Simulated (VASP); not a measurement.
# Co2Si: magnetic orders, part 2 of 4

Wanted: the lowest of several collinear orders of Co2Si. The start is a cell from a database of measured crystal structures.

VASP 6.6.1, plane waves and PAW; the level of theory is named at each step.

Still holding for the runs below: The magnetic state follows from one typed start and may not be the lowest. The k-mesh is coarse for a metal.

So far: The structure; Relax in the ferromagnetic state.

### 2. Relax in the ferromagnetic state (continued)

Level of this step: PBE, spin-polarised from a ferromagnetic start; plane waves and PAW (Co, Si) (VASP).

Step by step:

| step | energy less that of the first step (eV) | largest force (eV/Å) | pressure (GPa) | volume (Å³) |
| --- | --- | --- | --- | --- |
| 1 | 0.0000 | 0.2690 | -5.88 | 130.69 |
| 2 | -0.0290 | 0.1525 | 5.12 | 124.73 |
| 3 | -0.0668 | 0.2040 | 0.80 | 127.26 |
| 4 | -0.0662 | 0.2102 | -0.12 | 127.54 |
| 5 | -0.0665 | 0.2076 | -0.26 | 127.43 |
| 6 | -0.0667 | 0.2059 | -0.09 | 127.35 |
| 7 | -0.0716 | 0.1249 | -0.09 | 127.38 |
| 8 | -0.0744 | 0.1173 | -0.21 | 127.43 |
| 9 | -0.0777 | 0.0677 | 0.19 | 127.21 |
| 10 | -0.0789 | 0.0511 | 0.62 | 126.97 |
| 11 | -0.0798 | 0.0435 | -0.39 | 127.49 |
| 12 | -0.0800 | 0.0362 | -0.14 | 127.33 |
| 13 | -0.0800 | 0.0378 | -0.11 | 127.31 |
| 14 | -0.0804 | 0.0218 | -0.02 | 127.28 |
| 15 | -0.0806 | 0.0150 | 0.02 | 127.26 |

| conventional cell, symmetrised | before | after | change |
| --- | --- | --- | --- |
| a (Å) | 4.918 | 4.876 | -0.8 % |
| b (Å) | 3.738 | 3.712 | -0.7 % |
| c (Å) | 7.109 | 7.030 | -1.1 % |
| volume (Å³/atom) | 10.89 | 10.61 | -2.6 % |

The atoms that moved most (Å, as changes of fractional coordinates times the final cell):

| atom | dx | dy | dz | length |
| --- | --- | --- | --- | --- |
| Si10 | 0.005 | 0.000 | -0.038 | 0.039 |
| Si11 | 0.005 | 0.000 | 0.038 | 0.039 |
| Si12 | -0.005 | 0.000 | -0.038 | 0.039 |
| Si9 | -0.005 | 0.000 | 0.038 | 0.039 |
| Co2 | 0.000 | 0.000 | 0.016 | 0.016 |
| Co1 | 0.000 | 0.000 | -0.016 | 0.016 |
| Co3 | 0.000 | 0.000 | -0.016 | 0.016 |
| Co4 | 0.000 | 0.000 | 0.016 | 0.016 |

Final coordinates:

```xyz
12
Lattice="4.8764 0.0000 0.0000 0.0000 3.7123 0.0000 0.0000 0.0000 7.0301" Properties=species:S:1:pos:R:3 pbc="T T T"
Co    1.5899    2.7842    6.5778
Co    3.2865    0.9281    0.4523
Co    0.8483    0.9281    3.0627
Co    4.0281    2.7842    3.9674
Co    2.2641    2.7842    1.9823
Co    2.6123    0.9281    5.0478
Co    0.1741    0.9281    5.4973
Co    4.7023    2.7842    1.5328
Si    3.8860    2.7842    6.2881
Si    0.9904    0.9281    0.7420
Si    3.4285    0.9281    2.7730
Si    1.4478    2.7842    4.2571
```

This step gave:

- electronic cycles: 107
- electrons: 88
- free energy (TOTEN): -83.4849 eV
- energy at zero smearing: -83.4875 eV
- Fermi energy: 11.60 eV
- moment of the cell, from the last line of the log: 2.731 μB
- labelled metallic, from the levels on this mesh: yes

Spin moment in the PAW sphere by atom:

| atom | spin moment in the PAW sphere (μB) |
| --- | --- |
| Co1 | 0.272 |
| Co2 | 0.272 |
| Co3 | 0.272 |
| Co4 | 0.272 |
| Co5 | 0.468 |
| Co6 | 0.468 |
| Co7 | 0.468 |
| Co8 | 0.468 |
| Si9 | -0.020 |
| Si10 | -0.020 |
| Si11 | -0.020 |
| Si12 | -0.020 |

The run ended after 15 ionic steps, 0.081 eV below its first step, once forces and stress met EDIFFG = -0.02.

### 3. Magnetic order, start order fm, signs ++++++++

This step: PBE, spin-polarised, from parallel moments; plane waves and PAW (Co, Si) (VASP 6.6.1).

Each run starts from other signs of the moments at the same geometry and cutoff; gentle mixing helps it keep them. Any wave vector in a name is a fraction of the reciprocal vectors of the first cell as typed.

Input file INCAR:

```
SYSTEM = Co2Si
PREC = Normal
ENCUT = 350
EDIFF = 1E-06
NELM = 150
ISMEAR = 1
SIGMA = 0.1
LREAL = .FALSE.
ALGO = Normal
GGA = PE
NBANDS = 70
ISPIN = 2
MAGMOM = 2 2 2 2 2 2 2 2 0 0 0 0
LASPH = .TRUE.
LMAXMIX = 4
LORBIT = 11
LWAVE = .FALSE.
LCHARG = .TRUE.
AMIX = 0.2
BMIX = 1E-04
AMIX_MAG = 0.8
BMIX_MAG = 1E-04
```

Input file POSCAR:

```
Co2Si
1.0
    4.8763540836      0.0000000000      0.0000000000
    0.0000000000      3.7122773625      0.0000000000
    0.0000000000      0.0000000000      7.0300985045
Co Si
8 4
Direct
    0.3260400055      0.7500000000      0.9356589036
    0.6739599945      0.2500000000      0.0643410964
    0.1739599945      0.2500000000      0.4356589036
    0.8260400055      0.7500000000      0.5643410964
    0.4643004775      0.7500000000      0.2819690205
    0.5356995225      0.2500000000      0.7180309795
    0.0356995225      0.2500000000      0.7819690205
    0.9643004775      0.7500000000      0.2180309795
    0.7969070658      0.7500000000      0.8944470757
    0.2030929342      0.2500000000      0.1055529243
    0.7030929342      0.2500000000      0.3944470757
    0.2969070658      0.7500000000      0.6055529243
```

Input file KPOINTS:

```
Automatic mesh
0
Gamma
4 5 3
0 0 0
```

Potentials, in the order of the species: Co and Si (PBE family, release 64).

Command:

```sh
> mpirun -np 1 vasp_std
```

Output:

```text
[... set-up lines as in an earlier step ...]
 entering main loop
       N       E                     dE             d eps       ncg     rms          rms(c)
DAV:   1     0.570916007716E+03    0.57092E+03   -0.27007E+04  5040   0.115E+03
DAV:   2    -0.357231328925E+02   -0.60664E+03   -0.56188E+03  5040   0.298E+02
DAV:   3    -0.917318574318E+02   -0.56009E+02   -0.49473E+02  5326   0.109E+02
DAV:   4    -0.937049005815E+02   -0.19730E+01   -0.19531E+01  5872   0.215E+01
DAV:   5    -0.937671032254E+02   -0.62203E-01   -0.62173E-01  6296   0.316E+00    0.379E+01
DAV:   6    -0.836862446216E+02    0.10081E+02   -0.32941E+01  6248   0.593E+01    0.150E+01
DAV:   7    -0.852544140632E+02   -0.15682E+01   -0.60448E+00  6764   0.419E+01    0.195E+01
DAV:   8    -0.836237772267E+02    0.16306E+01   -0.22202E+00  6234   0.316E+01    0.958E+00
DAV:   9    -0.834960595016E+02    0.12772E+00   -0.53410E-01  6712   0.599E+00    0.490E+00
DAV:  10    -0.834659730892E+02    0.30086E-01   -0.19265E-01  6244   0.343E+00    0.126E+00
DAV:  11    -0.834741784594E+02   -0.82054E-02   -0.31193E-02  6614   0.150E+00    0.811E-01
DAV:  12    -0.834741393141E+02    0.39145E-04   -0.92201E-03  6106   0.692E-01    0.541E-01
DAV:  13    -0.834740480199E+02    0.91294E-04   -0.23708E-03  7156   0.541E-01    0.215E-01
DAV:  14    -0.834741435917E+02   -0.95572E-04   -0.83925E-04  6096   0.288E-01    0.806E-02
DAV:  15    -0.834741342325E+02    0.93592E-05   -0.22232E-04  6560   0.121E-01    0.582E-02
DAV:  16    -0.834741339457E+02    0.28679E-06   -0.71711E-05  6610   0.744E-02    0.189E-02
DAV:  17    -0.834741377882E+02   -0.38425E-05   -0.11135E-05  5894   0.261E-02    0.113E-02
DAV:  18    -0.834741389099E+02   -0.11217E-05   -0.25251E-06  3404   0.176E-02    0.620E-03
DAV:  19    -0.834741388713E+02    0.38568E-07   -0.75338E-07  2912   0.648E-03
   1 F= -.83474139E+02 E0= -.83476763E+02  d E =0.787241E-02  mag=     2.7319
```

The job ended after 1.8 min (1 MPI rank of AMD EPYC 9R45, shared host; peak memory 0.21 GiB).

From OUTCAR (step 3):

```text
  LATTYP: Found a simple orthorhombic cell.
 ALAT       =     3.7122773625
 B/A-ratio  =     1.3135748241
 C/A-ratio  =     1.8937427940

 Found     18 irreducible k-points:

   k-points           NKPTS =     18   k-points in BZ     NKDIM =     18   number of bands    NBANDS=     70

   dimension x,y,z NGX =    24 NGY =   18 NGZ =   32
   dimension x,y,z NGXF=    48 NGYF=   36 NGZF=   64

   ENCUT  =  350.0 eV  25.72 Ry    5.07 a.u.   7.44  5.66 10.72*2*pi/ulx,y,z

   NELECT =      88.0000    total number of electrons

 E-fermi :  11.5965

 spin component 1
 k-point     1 :       0.0000    0.0000    0.0000
  band No.  band energies     occupation
    ...
     42      11.1262      1.00000
     43      11.2777      1.00003
     44      11.3423      1.00096
     45      11.4298      1.02002
     46      11.4626      1.03374
     47      11.9030     -0.00006
     48      12.2911     -0.00000
     49      13.1734     -0.00000
     50      13.5539     -0.00000
     51      14.0386      0.00000
    ...

 k-point     2 :       0.2500    0.0000    0.0000
  band No.  band energies     occupation
    ...
     42      11.1887      1.00000
     43      11.3107      1.00020
     44      11.3181      1.00030
     45      11.4584      1.03244
     46      11.5323      0.93769
     47      12.2296     -0.00000
     48      13.1927     -0.00000
     49      14.3278      0.00000
     50      14.3773      0.00000
     51      14.6462      0.00000
    ...

 k-point     3 :       0.5000    0.0000    0.0000
  band No.  band energies     occupation
    ...
     42      11.2167      1.00000
     43      11.2509      1.00001
     44      11.2509      1.00001
     45      11.4464      1.02762
     46      11.4464      1.02762
     47      13.7017      0.00000
     48      13.7017      0.00000
     49      14.3930      0.00000
     50      14.3930      0.00000
     51      15.4011      0.00000
    ...

 k-point     4 :       0.0000    0.2000    0.0000
  band No.  band energies     occupation
    ...
     41      10.9133      1.00000
     42      11.1746      1.00000
     43      11.1849      1.00000
     44      11.3755      1.00383
     45      11.4633      1.03393
     46      11.8252     -0.00284
     47      11.8541     -0.00082
     48      12.5126     -0.00000
     49      12.7387     -0.00000
     50      13.0327     -0.00000
    ...

  Total        0.1241155      0.0693980      0.0525755      0.0000000      0.0000000      0.0000000
  in kB        1.5625702      0.8736967      0.6619063      0.0000000      0.0000000      0.0000000
  external PRESSURE =       1.0327244 kB  Pullay stress =       0.0000000 kB

  energy-cutoff  :      350.00
  volume of cell :      127.26
      direct lattice vectors                 reciprocal lattice vectors
     4.876354084  0.000000000  0.000000000     0.205071244  0.000000000  0.000000000
     0.000000000  3.712277363  0.000000000     0.000000000  0.269376424  0.000000000
     0.000000000  0.000000000  7.030098504     0.000000000  0.000000000  0.142245518

 POSITION                                       TOTAL-FORCE (eV/Angst)
 -----------------------------------------------------------------------------------
      1.58989      2.78421      6.57777        -0.013021     -0.000000      0.005751
      3.28647      0.92807      0.45232         0.013021     -0.000000     -0.005751
      0.84829      0.92807      3.06273         0.013021     -0.000000      0.005751
      4.02806      2.78421      3.96737        -0.013021     -0.000000     -0.005751
      2.26409      2.78421      1.98227         0.007566     -0.000000      0.006950
      2.61226      0.92807      5.04783        -0.007566     -0.000000     -0.006950
      0.17408      0.92807      5.49732        -0.007566      0.000000      0.006950
      4.70227      2.78421      1.53278         0.007566     -0.000000     -0.006950
      3.88600      2.78421      6.28805         0.015056     -0.000000      0.000179
      0.99035      0.92807      0.74205        -0.015056      0.000000     -0.000179
      3.42853      0.92807      2.77300        -0.015056     -0.000000      0.000179
      1.44782      2.78421      4.25710         0.015056      0.000000     -0.000179
 -----------------------------------------------------------------------------------
    total drift:                                0.000000      0.000000      0.000000

  FREE ENERGIE OF THE ION-ELECTRON SYSTEM (eV)
  ---------------------------------------------------
  free  energy   TOTEN  =       -83.4741388713 eV

  energy  without entropy=      -83.4820112775  energy(sigma->0) =      -83.47676301

 total charge
# of ion       s       p       d       tot
------------------------------------------
    1        0.459   0.592   7.492   8.543
    2        0.459   0.592   7.492   8.543
    3        0.459   0.592   7.492   8.543
    4        0.459   0.592   7.492   8.543
    5        0.439   0.564   7.437   8.440
    6        0.439   0.564   7.437   8.440
    7        0.439   0.564   7.437   8.440
    8        0.439   0.564   7.437   8.440
    9        0.731   0.911   0.000   1.642
   10        0.731   0.911   0.000   1.642
   11        0.731   0.911   0.000   1.642
   12        0.731   0.911   0.000   1.642
--------------------------------------------------
tot          6.520   8.268  59.716  74.504

 magnetization (x)
# of ion       s       p       d       tot
------------------------------------------
    1       -0.004  -0.012   0.288   0.273
    2       -0.004  -0.012   0.288   0.273
    3       -0.004  -0.012   0.288   0.273
    4       -0.004  -0.012   0.288   0.273
    5       -0.001  -0.008   0.477   0.468
    6       -0.001  -0.008   0.477   0.468
    7       -0.001  -0.008   0.477   0.468
    8       -0.001  -0.008   0.477   0.468
    9       -0.004  -0.017   0.000  -0.020
   10       -0.004  -0.017   0.000  -0.020
   11       -0.004  -0.017   0.000  -0.020
   12       -0.004  -0.017   0.000  -0.020
--------------------------------------------------
tot         -0.032  -0.145   3.060   2.882

[... 3 parts as in an earlier step ...]

[... 10 further parts left out ...]
```

This step gave:

| Item | Value |
| --- | --- |
| electronic cycles | 19 |
| free energy (TOTEN) | -83.4741 eV |
| energy at zero smearing | -83.4768 eV |
| moment of the cell, from the last line of the log | 2.732 μB |

Spin density in the ac plane at fractional y = 0.250, with atoms of Co and Si within 0.2 Å of it.

Ten even steps from '0' (-0.01 e/Å³) to '9' (0.63 e/Å³), each cell a mean:
```
00000000000000
00000000000000
32000000000002
87200001200014
98300037620015
33100159830001
00000035410000
00000001000000
00000000000000
01110000000000
03541000000000
02541000000000
01210000000000
00000000000000
00000000000000
00000000000000
00000000010000
00000000243000
00000000364100
00000000133000
```
Columns run along a (4.9 Å), rows up along c (7.0 Å). Atoms in or near the plane, at fractional coordinates: Co at (0.67, 0.06), Co at (0.17, 0.44), Co at (0.54, 0.72), Co at (0.04, 0.78), Si at (0.20, 0.11), Si at (0.70, 0.39).

Valence density in the ac plane at fractional y = 0.250, with atoms of Co and Si within 0.2 Å of it. It is the smooth field of the valence electrons, not physical close to the nuclei.

Ten even steps from '_' (0.0 e/Å³) to '@' (8.4 e/Å³), each cell a mean:
```
__________________....______
____________________________
----..____________________..
%%**::______..::..______..==
@@##::____..--##**::____..==
==--..____..++@@%%::______::
____________::++==..________
______________....__________
____________________________
__::--::..__________________
..++@@##::__________________
..++%%##::__________________
__::----..__________________
____________________________
____________________________
____________________________
________________..::..______
______________..--**++::____
______________..++@@##::____
______________..--**==..____
```
Columns run along a (4.9 Å), rows up along c (7.0 Å). Atoms in or near the plane, at fractional coordinates: Co at (0.67, 0.06), Co at (0.17, 0.44), Co at (0.54, 0.72), Co at (0.04, 0.78), Si at (0.20, 0.11), Si at (0.70, 0.39).

The largest moment at the end is 0.47 μB, and the moments of the cell sum to 2.73 μB.

(Continued in part 3 of 4.)

[Lines on the potential files, build, host, timing and source positions are cut from VASP's logs without a mark.]

[Logs are printed without paths, hosts, clocks, repeated set-up lines and the standing remarks that a program may print on its own settings, such as how far it seeks lower states.]

[Hosts, paths, dates, database ids (printed as entryN), source tags and the programs' standing remarks are cut or masked in the printed files.]

[In band tables of VASP the shares of atoms and orbitals are scaled to a sum of 1 inside the atoms' spheres.]

[Runs that stopped without an error message from VASP are left out.]
